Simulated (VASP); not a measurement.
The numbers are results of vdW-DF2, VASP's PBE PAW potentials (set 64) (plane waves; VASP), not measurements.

Input for VASP

KPOINTS:
```
k-points along high-symmetry lines
15
Line-mode
Reciprocal
  0.000000   0.000000   0.000000 ! GAMMA
  0.500000   0.000000   0.500000 ! X

  0.500000   0.000000   0.500000 ! X
  0.625000   0.250000   0.625000 ! U

  0.375000   0.375000   0.750000 ! K
  0.000000   0.000000   0.000000 ! GAMMA

  0.000000   0.000000   0.000000 ! GAMMA
  0.500000   0.500000   0.500000 ! L

  0.500000   0.500000   0.500000 ! L
  0.500000   0.250000   0.750000 ! W

  0.500000   0.250000   0.750000 ! W
  0.500000   0.000000   0.500000 ! X
```

INCAR:
```
AGGAC = 0.0
ALGO = Normal
EDIFF = 1E-7
ENCUT = 520
GGA = ML
ICHARG = 11
ISMEAR = 0
LASPH = .True.
LCHARG = .False.
LMAXMIX = 4
LORBIT = 11
LREAL = .False.
LUSE_VDW = .True.
LWAVE = .False.
NELM = 100
PREC = Accurate
SIGMA = 0.05
SYSTEM = SrTe
ZAB_VDW = -1.8867
```

### POSCAR
```
SrTe
3.4222140
  0.0000000000   0.9999998968   0.9999998968
  0.9999998968   0.0000000000   0.9999998968
  0.9999998968   0.9999998968   0.0000000000
Sr Te
1 1
direct
  0.0000000000   0.0000000000   0.0000000000
  0.5000000000   0.5000000000   0.5000000000
```

POTCAR, in this order: Sr_sv Te (PBE.64 set). Program: vasp_std. Read from the step before: CHGCAR.

Output

### OSZICAR
```
       N       E                     dE             d eps       ncg     rms          rms(c)
DAV:   1     0.745528228305E+02    0.74553E+02   -0.69178E+03  2160   0.114E+03
DAV:   2     0.197152857526E+01   -0.72581E+02   -0.67904E+02  2616   0.202E+02
DAV:   3    -0.268277085268E+01   -0.46543E+01   -0.46069E+01  3280   0.447E+01
DAV:   4    -0.288295282056E+01   -0.20018E+00   -0.19974E+00  3272   0.820E+00
DAV:   5    -0.288552701625E+01   -0.25742E-02   -0.25738E-02  2936   0.959E-01
DAV:   6    -0.288557534661E+01   -0.48330E-04   -0.48328E-04  2996   0.123E-01
DAV:   7    -0.288557629456E+01   -0.94795E-06   -0.94794E-06  3124   0.165E-02
DAV:   8    -0.288557630953E+01   -0.14971E-07   -0.14948E-07  2400   0.213E-03
   1 F= -.28855763E+01 E0= -.28855763E+01  d E =-.102952E-12
```

File OUTCAR:
```
 val. band max:        2.3570896249   @ k =   0.0000   0.0000   0.0000

 cond. band min:       4.2894845266   @ k =   0.5000   0.0000   0.5000



 k-point     1 :       0.0000    0.0000    0.0000
  band No.  band energies     occupation
      1     -32.8146      2.00000
      2     -14.7030      2.00000
      3     -14.7030      2.00000
      4     -14.7030      2.00000
      5      -7.4162      2.00000
      6       2.3571      2.00000
      7       2.3571      2.00000
      8       2.3571      2.00000
      9       4.9257      0.00000
     10       5.6272      0.00000
     11       5.6272      0.00000
     12       5.6272      0.00000

 k-point     2 :       0.0357    0.0000    0.0357
  band No.  band energies     occupation
      1     -32.8146      2.00000
      2     -14.7039      2.00000
      3     -14.7033      2.00000
      4     -14.7033      2.00000
      5      -7.4088      2.00000
      6       2.2606      2.00000
      7       2.3411      2.00000
      8       2.3411      2.00000
      9       5.0074      0.00000
     10       5.6012      0.00000
     11       5.6692      0.00000
     12       5.6692      0.00000

 k-point     3 :       0.0714    0.0000    0.0714
  band No.  band energies     occupation
      1     -32.8145      2.00000
      2     -14.7067      2.00000
      3     -14.7041      2.00000
      4     -14.7041      2.00000
      5      -7.3873      2.00000
      6       2.0189      2.00000
      7       2.2962      2.00000
      8       2.2962      2.00000
      9       5.1901      0.00000
     10       5.5272      0.00000
     11       5.7915      0.00000
     12       5.7915      0.00000

 k-point     4 :       0.1071    0.0000    0.1071
  band No.  band energies     occupation
      1     -32.8142      2.00000
      2     -14.7111      2.00000
      3     -14.7055      2.00000
      4     -14.7055      2.00000
      5      -7.3538      2.00000
      6       1.7151      2.00000
      7       2.2300      2.00000
...
```

The density is held fixed in this step, so its total energy and stress have no physical meaning. Unless said otherwise, spin-orbit coupling is left out, though it shifts the bands of the heavy elements here.

The compound is SrTe in the rock salt structure. It was relaxed first, which changed the volume by +9 %.
